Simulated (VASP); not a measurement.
All values below come from modified Becke-Johnson potential (mBJ), VASP's PBE PAW potentials (set 64) (plane waves; VASP 6.6.1).

The input files of a VASP run:

**INCAR**
```
EDIFF  =  1E-6   # SCF stop (eV)
ALGO  =  Normal   # blocked Davidson
ISIF  =  0
METAGGA  =  MBJ
ENCUT  =  400
SYSTEM  =  Ga8AsSb7
LCHARG  =  .FALSE.
LWAVE  =  .FALSE.
NELM  =  200   # most electronic steps
LMAXMIX  =  4   # l cut-off of mixed one-centre charges
LMIXTAU  =  .TRUE.
ISMEAR  =  0
PREC  =  Accurate
LASPH  =  .TRUE.
LREAL  =  Auto   # projection in real space or not
SIGMA  =  0.05
```

**KPOINTS**
```
K-points
0
Gamma
4 4 4
```

File POSCAR:
```
Ga8AsSb7
8.702410
  0.0000000000   0.7071067724   0.7071067724
  0.7071067724   0.0000000000   0.7071067724
  0.7071067724   0.7071067724   0.0000000000
Ga Sb As
8 7 1
Cartesian
  0.7073882725   1.4139320447   0.7073882725
  0.3599802972   1.0542332476   0.7006798614
  1.0603786585   1.4139320447   1.0603786585
  0.7073882725   1.0609416587   1.0603786585
  0.7006798614   1.0542332476   0.3599802972
  0.3599802972   0.7135336834   0.3599802972
  1.0603786585   1.0609416587   0.7073882725
  0.7006798614   0.7135336834   0.7006798614
  0.1767766931   0.1766306412   0.1767766931
  0.5304761312   0.5303300793   0.1767766931
  0.5303300793   0.1767766931   0.5303300793
  0.8838834655   0.5303300793   0.5301840274
  0.1767766931   0.5303300793   0.5304761312
  0.5301840274   0.5303300793   0.8838834655
  0.8838834655   0.8840295174   0.8838834655
  0.5303300793   0.8838834655   0.5303300793
```

POTCAR, in this order: Ga_d Sb As (PBE.64 set). Program: vasp_std. Read from the step before: WAVECAR.

Output of the run:

### OSZICAR
```
       N       E                     dE             d eps       ncg     rms          rms(c)
DAV:   1     0.310426323857E+04    0.31043E+04   -0.15674E+01  1792   0.256E+01    0.413E+00
DAV:   2     0.310464236972E+04    0.37913E+00   -0.75540E+00  1440   0.108E+01    0.327E+00
DAV:   3     0.310614119183E+04    0.14988E+01   -0.42524E-01  1652   0.304E+00    0.247E+00
DAV:   4     0.310890151980E+04    0.27603E+01   -0.15159E+00  1376   0.350E+00    0.914E-01
DAV:   5     0.310928505489E+04    0.38354E+00   -0.39970E-01  1492   0.197E+00    0.646E-01
DAV:   6     0.310968820586E+04    0.40315E+00   -0.49367E-02  1564   0.612E-01    0.234E-01
DAV:   7     0.310983073676E+04    0.14253E+00   -0.15273E-02  1504   0.324E-01    0.125E-01
DAV:   8     0.310990464709E+04    0.73910E-01   -0.66765E-03  1478   0.219E-01    0.373E-02
DAV:   9     0.310995028480E+04    0.45638E-01   -0.33839E-03  1480   0.244E-01    0.326E-02
DAV:  10     0.310993387996E+04   -0.16405E-01   -0.10935E-03  1456   0.114E-01    0.118E-02
DAV:  11     0.310994307576E+04    0.91958E-02   -0.15840E-04  1546   0.410E-02    0.682E-03
DAV:  12     0.310994922114E+04    0.61454E-02   -0.64734E-05  1524   0.306E-02    0.696E-03
DAV:  13     0.310994795252E+04   -0.12686E-02   -0.70818E-05  1192   0.240E-02    0.176E-03
DAV:  14     0.310994872288E+04    0.77036E-03   -0.49284E-06  1228   0.821E-03    0.162E-03
DAV:  15     0.310995032003E+04    0.15971E-02   -0.64461E-07   908   0.297E-03    0.664E-04
DAV:  16     0.310995028634E+04   -0.33688E-04   -0.25971E-07   814   0.236E-03    0.413E-04
DAV:  17     0.310995076858E+04    0.48224E-03   -0.83133E-08   814   0.151E-03    0.194E-04
DAV:  18     0.310995087544E+04    0.10687E-03   -0.38248E-08   814   0.947E-04    0.163E-04
DAV:  19     0.310995080698E+04   -0.68459E-04   -0.30847E-08   814   0.809E-04    0.574E-05
DAV:  20     0.310995076005E+04   -0.46935E-04   -0.12051E-08   814   0.596E-04    0.414E-05
DAV:  21     0.310995077603E+04    0.15988E-04   -0.45815E-09   814   0.358E-04    0.432E-05
DAV:  22     0.310995075425E+04   -0.21785E-04   -0.22724E-09   814   0.249E-04    0.369E-05
DAV:  23     0.310995076180E+04    0.75471E-05   -0.12108E-09   814   0.190E-04    0.242E-05
DAV:  24     0.310995075499E+04   -0.68041E-05   -0.77511E-10   814   0.137E-04    0.112E-05
DAV:  25     0.310995075590E+04    0.90904E-06   -0.40929E-10   814   0.103E-04
   1 F= 0.31099508E+04 E0= 0.31099508E+04  d E =-.684876E-05
```

**OUTCAR**
```
------------------------ aborting loop because EDIFF is reached ----------------------------------------
  volume of cell :      466.02
      direct lattice vectors                 reciprocal lattice vectors
     0.000000000  6.153533047  6.153533047    -0.081254134  0.081254134  0.081254134
     6.153533047  0.000000000  6.153533047     0.081254134 -0.081254134  0.081254134
     6.153533047  6.153533047  0.000000000     0.081254134  0.081254134 -0.081254134
 POSITION                                       TOTAL-FORCE (eV/Angst)
 -----------------------------------------------------------------------------------
      6.15598     12.30462      6.15598         0.035929     -0.035929      0.035929
      3.13270      9.17437      6.09760        -0.455823      0.455823      0.455823
      9.22785     12.30462      9.22785        -0.035929     -0.035929     -0.035929
      6.15598      9.23275      9.22785         0.035929      0.035929     -0.035929
      6.09760      9.17437      3.13270         0.455823      0.455823     -0.455823
      3.13270      6.20946      3.13270        -0.455823     -0.455823     -0.455823
      9.22785      9.23275      6.15598        -0.035929      0.035929      0.035929
      6.09760      6.20946      6.09760         0.455823     -0.455823      0.455823
      1.53838      1.53711      1.53838        -0.000000     -0.117387     -0.000000
      4.61642      4.61515      1.53838         0.117387     -0.000000     -0.000000
      4.61515      1.53838      4.61515        -0.000000     -0.000000     -0.000000
      7.69192      4.61515      4.61388        -0.000000     -0.000000     -0.117387
      1.53838      4.61515      4.61642        -0.000000     -0.000000      0.117387
      4.61388      4.61515      7.69192        -0.117387     -0.000000     -0.000000
      7.69192      7.69319      7.69192        -0.000000      0.117387     -0.000000
      4.61515      7.69192      4.61515        -0.000000     -0.000000     -0.000000
 -----------------------------------------------------------------------------------
    total drift:                                0.003859      0.003859      0.003859
  FREE ENERGIE OF THE ION-ELECTRON SYSTEM (eV)
  ---------------------------------------------------
  free  energy   TOTEN  =      3109.9507559016 eV

  energy  without entropy=     3109.9507627503  energy(sigma->0) =     3109.95075933

     CMBJ =    1.0000

     CMBJA=   -0.0120

     CMBJB=    1.0230

     CMBJE=    0.5000

    CMBJ =    1.2082
```
(Selected blocks of OUTCAR.)

### OUTCAR
```
 val. band max:        4.3064722094   @ k =   0.0000   0.0000   0.0000

 cond. band min:       4.5381684130   @ k =   0.0000   0.0000   0.0000


 Fermi energy:         4.4274964687

 k-point     1 :       0.0000    0.0000    0.0000
  band No.  band energies     occupation
      1     -11.0916      2.00000
      2     -11.0636      2.00000
      3     -11.0635      2.00000
      4     -11.0552      2.00000
      5     -11.0552      2.00000
      6     -11.0549      2.00000
      7     -11.0358      2.00000
      8     -11.0357      2.00000
      9     -11.0357      2.00000
     10     -11.0341      2.00000
     11     -11.0341      2.00000
     12     -11.0340      2.00000
     13     -10.9848      2.00000
     14     -10.9848      2.00000
     15     -10.9848      2.00000
     16     -10.9805      2.00000
     17     -10.9805      2.00000
     18     -10.9772      2.00000
     19     -10.9771      2.00000
     20     -10.9771      2.00000
     21     -10.9251      2.00000
     22     -10.9080      2.00000
     23     -10.9080      2.00000
     24     -10.9024      2.00000
     25     -10.9024      2.00000
     26     -10.9022      2.00000
     27     -10.8849      2.00000
     28     -10.8849      2.00000
     29     -10.8848      2.00000
     30     -10.8820      2.00000
     31     -10.8819      2.00000
     32     -10.8819      2.00000
     33     -10.8300      2.00000
     34     -10.8300      2.00000
     35     -10.8300      2.00000
     36     -10.8255      2.00000
     37     -10.8255      2.00000
     38     -10.8234      2.00000
     39     -10.8233      2.00000
     40     -10.8233      2.00000
     41      -6.9929      2.00000
     42      -6.0390      2.00000
     43      -5.1699      2.00000
     44      -5.1699      2.00000
     45      -5.1699      2.00000
     46      -4.6555      2.00000
     47      -4.4047      2.00000
     48      -4.4047      2.00000
     49      -2.0001      2.00000
     50      -1.9999      2.00000
     51      -1.9999      2.00000
...
```

mBJ is a potential without an energy functional, so only the levels count. Unless said otherwise, spin-orbit coupling is left out, though it shifts the bands of the heavy elements here.

The cell's shape comes from a PBE relaxation.
